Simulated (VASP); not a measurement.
# BN₂H₅: convergence, molecular dynamics at constant energy

BN₂H₅, molecule in box, 8 atoms in the cell. PBE, molecular dynamics; PAW potentials N, B, H (PBE set). VASP 6.6.1.

Wanted: spread of the conserved energy within 1 meV/atom.

Ensemble: NVE; Temperature set (K): 600; Hydrogen mass (amu): natural.

POSCAR:
```
BH5N2
1.0
   13.0000000000      0.0000000000      0.0000000000
    0.0000000000     13.0000000000      0.0000000000
    0.0000000000      0.0000000000     12.0000000000
N B H
2 1 5
Direct
    0.4166961500      0.5536307700      0.4582625000
    0.5566346200      0.4488846200      0.5401375000
    0.5063269200      0.5436384600      0.5233958300
    0.3816346200      0.4950923100      0.4189041700
    0.3818576900      0.6216615400      0.4472125000
    0.5413653800      0.6191769200      0.5665208300
    0.6203653800      0.4431461500      0.5867625000
    0.5333115400      0.3815692300      0.5076541700
```

## Time step (fs)

| Time step (fs) | Spread of the conserved energy (meV/atom) | Time (s) |
|---|---|---|
| 3 | no result | 91 |
| 2 | 8.7 | 78 |
| 1.5 | 3.8 | 95 |
| 1 | 1.5 | 106 |
| 0.75 | 0.8 | 114 |
| 0.5 | 0.3 | 148 |
| 0.25 (reference) | 0.1 | 226 |

Chosen: 0.75, the loosest value from which every tighter one stays within the tolerance.

## All choices together

| Input | Spread of the conserved energy (meV/atom) | Time (s) |
|---|---|---|
| chosen settings | 0.8 | 114 |
| reference settings throughout | 0.1 | 226 |

The tolerance is met.

## The input

INCAR:
```
  GGA = PE
  PREC = Normal
  ENCUT = 400
  EDIFF = 1E-6
  NELMIN = 4
  NELM = 60
  ALGO = Normal
  LREAL = Auto
  LASPH = T
  ISMEAR = 0
  SIGMA = 0.05
  ISYM = 0
  LWAVE = F
  LCHARG = F
  IBRION = 0
  NSW = 53
  POTIM = 0.75
  TEBEG = 600
  MDALGO = 1
  ANDERSEN_PROB = 0.0
  ISIF = 0
  RANDOM_SEED = 756824 0 0
  NCORE = 4
```

KPOINTS:
```
k-points
0
Gamma
  1 1 1
```

Commands:
```
cat potpaw_PBE.64/N/POTCAR potpaw_PBE.64/B/POTCAR potpaw_PBE.64/H/POTCAR > POTCAR
mpirun -np 4 vasp_gam > vasp.out
```

Limits: 40 fs of 8 atoms are too short for converged averages.

The chosen input took VASP 6.6.1 114 s on 4 cores (Intel Xeon 6975P-C (Granite Rapids)), a shared host.

## An input that fails: time step far too long

It runs to its end, but gives no usable result.

Changed tags against the starting input:
```
- NSW = 80
- POTIM = 0.5
+ NSW = 20
+ POTIM = 5
```
